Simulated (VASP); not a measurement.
# ZnCu3SeBr3 (Pmm2) in VASP: relaxation of cell and atoms with PBE

Aim: the relaxation of cell and atoms of ZnCu3SeBr3 with PBE.

All numbers are computed with VASP 6.6.1; they aren't measurements. Logs are shortened: lines on timing, memory, paths and dates and some standing lists are left out, and cuts for length are marked.

### 1 The cell of the first run

Symmetry: Pmm2, No. 25, orthorhombic system. The conventional cell has a = 4.059 Å, b = 4.109 Å, c = 11.413 Å, α = 90.00°, β = 90.00°, γ = 90.00°. Within 3.2 Å of Br (site symmetry mm2) lie 4 Cu at 2.45 to 2.58 Å. Within 3.2 Å of Br (site symmetry mm2) lie 4 Cu at 2.46 to 2.52 Å. Br (site symmetry mm2) has 2 Cu at 2.50 Å and 2 Zn at 2.68 Å within 3.3 Å. Cu (site symmetry mm2) has 2 Se at 2.38 Å and 2 Br at 2.58 Å within 3.1 Å. Cu (site symmetry mm2) has 4 Br at 2.45 to 2.52 Å within 3.2 Å. Within 3.2 Å of Cu (site symmetry mm2) lie 4 Br at 2.46 to 2.50 Å. Se (site symmetry mm2) has 2 Cu at 2.38 Å and 2 Zn at 2.39 Å within 3.1 Å. Within 3.2 Å of Zn (site symmetry mm2) lie 2 Se at 2.39 Å and 2 Br at 2.68 Å.

### 2 Relaxation of cell and atoms, PBE

Contents of INCAR:

```
PREC = Accurate ; ENCUT = 600
EDIFF = 1E-6 ; ISMEAR = 0
SIGMA = 0.01 ; LREAL = False
LASPH = True ; NELM = 100
ALGO = Normal ; ISIF = 3
LWAVE = False ; LCHARG = False
GGA = PE ; IBRION = 2
NSW = 100 ; EDIFFG = -0.005
KPAR = 4
```

Contents of KPOINTS:

```
regular mesh
0
Gamma
  8 8 4
```

Contents of POSCAR:

```
ZnCu3SeBr3
1.0
    2.8699628793      2.8699628793      0.0000000000
   -2.9056882744      2.9056882744      0.0000000000
    0.0000000000      0.0000000000     11.4128851997
Br Cu Se Zn
3 3 1 1
Direct
    1.0000000000      0.5000000000      0.3765130140
    0.5000000000      1.0000000000      0.6241828014
    1.0000000000      0.5000000000      0.8713699718
    0.5000000000      0.5000000000      0.2371087204
    0.0000000000      0.0000000000      0.4939001369
    0.5000000000      0.5000000000      0.7428544253
    0.5000000000      1.0000000000      0.1320619125
    0.0000000000      0.0000000000      0.0220090177
```

Potentials or basis: VASP PAW PBE potentials, release 64 (Br, Cu, Se, Zn).

Run with:

```sh
cat potpaw_PBE.64/Br/POTCAR potpaw_PBE.64/Cu/POTCAR potpaw_PBE.64/Se/POTCAR potpaw_PBE.64/Zn/POTCAR > POTCAR
mpirun -np 4 vasp_std > vasp.out
```

OUTCAR:

```text
PREC = Accurate
   ENCUT = 600
   EDIFF = 1E-6
   ISMEAR = 0
   LREAL = False
   LASPH = True
   NELM = 100
   ISIF = 3
   GGA = PE
   IBRION = 2
   NSW = 100
   EDIFFG = -0.005

 ion  position               nearest neighbor table
   1  0.000  0.500  0.377-   5 2.45   5 2.45   4 2.58   4 2.58
   2  0.500  0.000  0.624-   6 2.46   6 2.46   5 2.52   5 2.52
   3  0.000  0.500  0.871-   6 2.50   6 2.50   8 2.68   8 2.68
   4  0.500  0.500  0.237-   7 2.38   7 2.38   1 2.58   1 2.58
   5  0.000  0.000  0.494-   1 2.45   1 2.45   2 2.52   2 2.52
   6  0.500  0.500  0.743-   2 2.46   2 2.46   3 2.50   3 2.50
   7  0.500  0.000  0.132-   4 2.38   4 2.38   8 2.39   8 2.39
   8  0.000  0.000  0.022-   7 2.39   7 2.39   3 2.68   3 2.68

  LATTYP: Found a simple orthorhombic cell.
 ALAT       =     4.0587404274
 B/A-ratio  =     1.0124480339
 C/A-ratio  =     2.8119278391

  Lattice vectors:

 A1 = (   2.8699628793,   2.8699628793,   0.0000000000)
 A2 = (  -2.9056882744,   2.9056882744,   0.0000000000)
 A3 = (   0.0000000000,   0.0000000000,  11.4128851997)

Analysis of symmetry for initial positions (statically):
=====================================================================
 Subroutine PRICEL returns:
 Original cell was already a primitive cell.

 Routine SETGRP: Setting up the symmetry group for a
 simple orthorhombic supercell.

 Subroutine GETGRP returns: Found  4 space group operations
 (whereof  4 operations were pure point group operations)
 out of a pool of  8 trial point group operations.

The static configuration has the point symmetry C_2v.

Analysis of symmetry for dynamics (positions and initial velocities):
=====================================================================
 Subroutine PRICEL returns:
 Original cell was already a primitive cell.

 Routine SETGRP: Setting up the symmetry group for a
 simple orthorhombic supercell.

 Subroutine GETGRP returns: Found  4 space group operations
 (whereof  4 operations were pure point group operations)
 out of a pool of  8 trial point group operations.

The dynamic configuration has the point symmetry C_2v.

 Subroutine INISYM returns: Found  4 space group operations
 (whereof  4 operations are pure point group operations),
 and found     1 'primitive' translations

----------------------------------------------------------------------------------------

                                     Primitive cell

  volume of cell :     190.3491

  direct lattice vectors                    reciprocal lattice vectors
     2.869962879  2.869962879  0.000000000     0.174218281  0.174218281  0.000000000
    -2.905688274  2.905688274  0.000000000    -0.172076270  0.172076270  0.000000000
     0.000000000  0.000000000 11.412885200     0.000000000  0.000000000  0.087620263

  length of vectors
     4.058740427  4.109263766 11.412885200     0.246381856  0.243352595  0.087620263

  position of ions in fractional coordinates (direct lattice)
     0.000000000  0.500000000  0.376513014
     0.500000000  0.000000000  0.624182801
     0.000000000  0.500000000  0.871369972
     0.500000000  0.500000000  0.237108720
     0.000000000  0.000000000  0.493900137
     0.500000000  0.500000000  0.742854425
     0.500000000  0.000000000  0.132061912
     0.000000000  0.000000000  0.022009018

  ion indices of the primitive-cell ions
   primitive index   ion index
                 1           1
                 2           2
                 3           3
                 4           4
                 5           5
                 6           6
                 7           7
                 8           8

----------------------------------------------------------------------------------------

 KPOINTS: regular mesh

Automatic generation of k-mesh.
 Grid dimensions read from file:
 generate k-points for:    8    8    4

 Generating k-lattice:

  Cartesian coordinates                     Fractional coordinates (reciprocal lattice)
     0.021777285  0.021777285  0.000000000     0.125000000  0.000000000  0.000000000
    -0.021509534  0.021509534  0.000000000     0.000000000  0.125000000  0.000000000
     0.000000000  0.000000000  0.021905066     0.000000000  0.000000000  0.250000000

  Length of vectors
     0.030797732  0.030419074  0.021905066

  Shift w.r.t. Gamma in fractional coordinates (k-lattice)
     0.000000000  0.000000000  0.000000000

 Subroutine IBZKPT returns following result:
 ===========================================

 Found     75 irreducible k-points:

 Following reciprocal coordinates:
            Coordinates               Weight
  0.000000  0.000000  0.000000      1.000000
  0.125000  0.000000  0.000000      2.000000
  0.250000  0.000000  0.000000      2.000000
  0.375000  0.000000  0.000000      2.000000
  0.500000  0.000000  0.000000      1.000000
  0.000000  0.125000  0.000000      2.000000
[... 16 lines left out ...]
  0.250000  0.500000  0.000000      2.000000
  0.375000  0.500000  0.000000      2.000000
 [... further k-points ...]
   k-points           NKPTS =     75   k-points in BZ     NKDIM =     75   number of bands    NBANDS=     43
   number of dos      NEDOS =    301   number of ions     NIONS =      8
   total plane-waves  NPLWV = 110592
   dimension x,y,z NGX =    32 NGY =   36 NGZ =   96
   dimension x,y,z NGXF=    64 NGYF=   72 NGZF=  192
   ions per type =               3   3   1   1
   NGX,Y,Z   is equivalent  to a cutoff of  13.11, 14.56, 13.98 a.u.
   NGXF,Y,Z  is equivalent  to a cutoff of  26.21, 29.13, 27.97 a.u.
 SYSTEM =  unknown system
   PREC   = accura    normal or accurate (medium, high low for compatibility)
   ISTART =      0    job   : 0-new  1-cont  2-samecut
   ICHARG =      2    charge: 1-file 2-atom 10-const
   ISPIN  =      1    spin polarized calculation?
   LNONCOLLINEAR =      F non collinear calculations
   LSORBIT =      F    spin-orbit coupling
   LASPH  =      T    aspherical Exc in radial PAW
   ENCUT  =  600.0 eV  44.10 Ry    6.64 a.u.   8.11  8.21 22.79*2*pi/ulx,y,z
   NELM   =    100;   NELMIN=  2; NELMDL= -5     # of ELM steps
   EDIFF  = 0.1E-05   stopping-criterion for ELM
   LREAL  =      F    real-space projection
   EDIFFG = -.5E-02   stopping-criterion for IOM
   NSW    =    100    number of steps for IOM
   IBRION =      2    ionic relax: 0-MD 1-quasi-New 2-CG
   NFREE  =      1    steps in history (QN), initial steepest desc. (CG)
   ISIF   =      3    stress and relaxation
   ISYM   =      2    0-nonsym 1-usesym 2-fastsym
   POTIM  = 0.5000    time-step for ionic-motion
   TEBEG  =    0.0;   TEEND  =   0.0 temperature during run
   PSTRESS=    0.0 pullay stress
   NELECT =      72.0000    total number of electrons
   NUPDOWN=      -1.0000    fix difference up-down
   EMIN   =  10.00;   EMAX   =-10.00  energy-range for DOS
   EFERMI =   0.00;   METHOD = LEGACY
   ISMEAR =     0;   SIGMA  =   0.01  broadening in eV -4-tet -1-fermi 0-gaus
   EFERMI_NEDOS =   21; number of points for ismear=-14 and -15
   IALGO  =     38    algorithm
   IMIX   =      4    mixing-type and parameters
     AMIX     =   0.40;   BMIX     =  1.00
     AMIX_MAG =   1.60;   BMIX_MAG =  1.00
  volume/ion in A,a.u.               =      23.79       160.57
  Fermi-wavevector in a.u.,A,eV,Ry     =   1.183956  2.237352 19.071978  1.401751
  Thomas-Fermi vector in A             =   2.320180
   LORBIT       =      0    0 simple, 1 ext, 2 COOP (PROOUT), +10 PAW based schemes
   GGA     = PE    functional components
   LHFCALC =     F    Hartree Fock is set to
   AEXX    =    0.0000 exact exchange contribution
   IVDW    =     0    specifies the selected vdW correction
   LEPSILON=     F    determine dielectric tensor
   LRPA    =     F    only Hartree local field effects (RPA)
 conjugate gradient relaxation of ions
 non-spin polarized calculation
 Gauss-broadening in eV      SIGMA  =   0.01
  energy-cutoff  :      600.00
  volume of cell :      190.35
 maximum number of plane-waves:      6400
   NGX = 17   NGY = 17   NGZ = 45

--------------------------------------- Ionic step        1  -------------------------------------------

 number of electron      71.9999993 magnetization

 Free energy of the ion-electron system (eV)
  ---------------------------------------------------
  ext. energy  EPLUGINS =         0.00000000
  ---------------------------------------------------
  free energy    TOTEN  =       -23.56325303 eV

  energy without entropy =      -23.56325303  energy(sigma->0) =      -23.56325303

------------------------ aborting loop because EDIFF is reached ----------------------------------------

  FORCE on cell =-STRESS in cart. coord.  units (eV):
  Direction    XX          YY          ZZ          XY          YZ          ZX
  --------------------------------------------------------------------------------------
  -------------------------------------------------------------------------------------
  Total        0.1194191      0.1194191      0.0258979      0.0664006      0.0000000      0.0000000
  in kB        1.0051566      1.0051566      0.2179838      0.5588968      0.0000000      0.0000000
  external PRESSURE =       0.7427657 kB  Pullay stress =       0.0000000 kB
[... 107 lines left out ...]
  FREE ENERGIE OF THE ION-ELECTRON SYSTEM (eV)
  ---------------------------------------------------
  free  energy   TOTEN  =       -23.5639448222 eV

  energy  without entropy=      -23.5639448222  energy(sigma->0) =      -23.56394482

[... ionic steps 4 to 17 ...]

--------------------------------------- Ionic step       18  -------------------------------------------

 number of electron      72.0000007 magnetization

------------------------ aborting loop because EDIFF is reached ----------------------------------------
[... 79 lines left out ...]
--------------------------------------- Ionic step       20  -------------------------------------------

 number of electron      72.0000006 magnetization

 Free energy of the ion-electron system (eV)
  ---------------------------------------------------
  ext. energy  EPLUGINS =         0.00000000
  ---------------------------------------------------
  free energy    TOTEN  =       -23.56504605 eV

  energy without entropy =      -23.56504605  energy(sigma->0) =      -23.56504605

 E-fermi :   2.9124     XC(G=0):  -9.0131

 val. band max:        2.8552462403   @ k =   0.0000   0.0000   0.0000
 cond. band min:       3.0113229765   @ k =   0.0000   0.0000   0.0000
 fundamental gap:      0.1560767362
 Fermi energy:         2.9124014006

 k-point     1 :       0.0000    0.0000    0.0000
  band No.  band energies     occupation
      1     -13.7328      2.00000
      2     -13.4109      2.00000
      3     -13.0377      2.00000
      4     -10.7379      2.00000
      5      -4.8187      2.00000
      6      -4.7312      2.00000
[... 1093 lines left out ...]
     42       7.2872      0.00000
     43       7.5783      0.00000

 [... further k-points ...]

------------------------ aborting loop because EDIFF is reached ----------------------------------------

  FORCE on cell =-STRESS in cart. coord.  units (eV):
  Direction    XX          YY          ZZ          XY          YZ          ZX
  --------------------------------------------------------------------------------------
  -------------------------------------------------------------------------------------
  Total       -0.0048763     -0.0048763     -0.0098072      0.0101070      0.0000000      0.0000000
  in kB       -0.0409809     -0.0409809     -0.0824205      0.0849398      0.0000000      0.0000000
  external PRESSURE =      -0.0547941 kB  Pullay stress =       0.0000000 kB
[... 23 lines left out ...]
  FREE ENERGIE OF THE ION-ELECTRON SYSTEM (eV)
  ---------------------------------------------------
  free  energy   TOTEN  =       -23.5650460496 eV

  energy  without entropy=      -23.5650460496  energy(sigma->0) =      -23.56504605

 reached required accuracy - stopping structural energy minimisation
```

Run time: 16 min. Hardware: 4 MPI ranks of Intel Xeon 6975P-C (Granite Rapids), shared host; peak memory 0.88 GiB.

What came out:

```
Free energy                           : -23.5650 eV
Relaxed volume                        : 23.83 Å³/atom
Relaxed cell                          : a = 4.059 Å, b = 4.127 Å, c = 11.380 Å, α = 90.00°, β = 90.00°, γ = 90.00°
Space group after relaxing (to 0.1 Å) : Pmm2 (No. 25)
Energy gained by relaxing             : 0.2 meV/atom
Ionic steps                           : 20
Pressure after relaxing               : 0.0 GPa
Largest force after relaxing          : 0.004 eV/Å
Band gap on the k mesh                : 0.16 eV
```

Forces on the atoms (eV/Å):
```
Br   0.000  0.000 -0.003
Br   0.000  0.000  0.000
Br   0.000  0.000  0.004
Cu   0.000  0.000 -0.002
Cu   0.000  0.000  0.000
Cu   0.000  0.000 -0.001
Se   0.000  0.000  0.001
Zn   0.000  0.000  0.002
```

The path:
| step | energy change (eV) | largest force (eV/Å) | pressure (GPa) | volume (Å³) |
| --- | --- | --- | --- | --- |
| 1 | 0.0000 | 0.0450 | 0.07 | 190.35 |
| 2 | -0.0005 | 0.0326 | 0.01 | 190.65 |
| 3 | -0.0007 | 0.0277 | -0.06 | 190.95 |
| 4 | -0.0011 | 0.0180 | -0.06 | 190.85 |
| 5 | -0.0017 | 0.0123 | 0.03 | 190.56 |
| 6 | -0.0018 | 0.0125 | 0.00 | 190.79 |
| 7 | -0.0018 | 0.0115 | -0.01 | 190.77 |
| 8 | -0.0018 | 0.0102 | -0.03 | 190.75 |
| 9 | -0.0017 | 0.0094 | 0.05 | 190.65 |
| 10 | -0.0018 | 0.0091 | -0.03 | 190.73 |
| 11 | -0.0018 | 0.0082 | 0.01 | 190.59 |
| 12 | -0.0018 | 0.0087 | -0.02 | 190.67 |
| 13 | -0.0018 | 0.0081 | 0.05 | 190.61 |
| 14 | -0.0018 | 0.0085 | 0.02 | 190.64 |
| 15 | -0.0018 | 0.0086 | 0.03 | 190.65 |
| 16 | -0.0018 | 0.0090 | 0.02 | 190.66 |
| 17 | -0.0018 | 0.0090 | -0.06 | 190.67 |
| 18 | -0.0018 | 0.0082 | 0.04 | 190.66 |
| 19 | -0.0018 | 0.0096 | 0.00 | 190.66 |
| 20 | -0.0018 | 0.0039 | -0.01 | 190.64 |

Final structure:
```xyz
8
Lattice="2.8704 2.8704 0.0000 -2.9180 2.9180 0.0000 0.0000 0.0000 11.3805" Properties=species:S:1:pos:R:3 pbc="T T T"
Br   -1.4590    1.4590    4.2987
Br    1.4352    1.4352    7.1169
Br   -1.4590    1.4590    9.9274
Cu   -0.0238    2.8942    2.6836
Cu    2.8704    2.8704    5.6064
Cu   -0.0238    2.8942    8.4428
Se    1.4352    1.4352    1.5109
Zn    0.0000    0.0000    0.2449
```

A k mesh can miss the band edges.
